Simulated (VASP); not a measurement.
Calculation: PBE0 hybrid, VASP's PBE PAW potentials (set 64) (plane waves; VASP).

Input for VASP

KPOINTS:
```
K-points
0
Gamma
  7 7 7
0.5 0.5 0.5
```

### POSCAR
```
MgS
1
    0.0000000000     2.6294020000     2.6294020000
    2.6294020000     0.0000000000     2.6294020000
    2.6294020000     2.6294020000     0.0000000000
Mg S
1 1
Direct
  0.0000000000   0.0000000000   0.0000000000
  0.5000000000   0.5000000000   0.5000000000
```

**INCAR**
```
# general
SYSTEM  =MgS
PREC    =Accurate
ENCUT   =300
LREAL   =.FALSE.   # projection in real space or not
LASPH   =.TRUE.
ISYM    =3

# electronic loop
EDIFF   =1E-6
NELM    =100
ALGO    =Normal   # blocked Davidson

# smearing
ISMEAR  =0
SIGMA   =0.01

# functional
GGA     =PE
LHFCALC =.TRUE.
AEXX    =0.25
HFRCUT  =-1
PRECFOCK=Fast

# ions
ISIF    =2

# output
LWAVE   =.FALSE.
LCHARG  =.FALSE.
```

POTCAR, in this order: Mg S (PBE.64 set). Program: vasp_std.

**Question.** Predict the energy per atom (σ→0), pressure.

**Answer.** 
| Quantity | Result |
|---|---|
| energy per atom (σ→0) | -5.214 eV/atom |
| pressure | -3.20 GPa |

OSZICAR:
```
...
DAV:  12    -0.104280795993E+02    0.16431E-03   -0.92729E-05   976   0.859E-02    0.122E-01
DAV:  13    -0.104280177583E+02    0.61841E-04   -0.33768E-05  1008   0.516E-02    0.591E-02
DAV:  14    -0.104279954418E+02    0.22317E-04   -0.14804E-05  1008   0.329E-02    0.324E-02
DAV:  15    -0.104279875517E+02    0.78901E-05   -0.58441E-06  1064   0.206E-02    0.213E-02
DAV:  16    -0.104279847221E+02    0.28296E-05   -0.21629E-06   904   0.129E-02    0.157E-02
DAV:  17    -0.104279836866E+02    0.10355E-05   -0.80067E-07   552   0.809E-03    0.117E-02
DAV:  18    -0.104279833031E+02    0.38351E-06   -0.34511E-07   432   0.576E-03
   1 F= -.10427983E+02 E0= -.10427983E+02  d E =-.769027E-77
```

The structure is rocksalt MgS from a computed database's entry, with its lattice rescaled; how it stands against other phases isn't given here. The cell was not relaxed at this level, so the pressure reflects the chosen volume; it also contains the Pulay stress of the 300 eV cutoff, which was not corrected for. The run is one of a series of settings (HFRCUT = -1, HFSCREEN removed against the base run), some of them coarse on purpose.
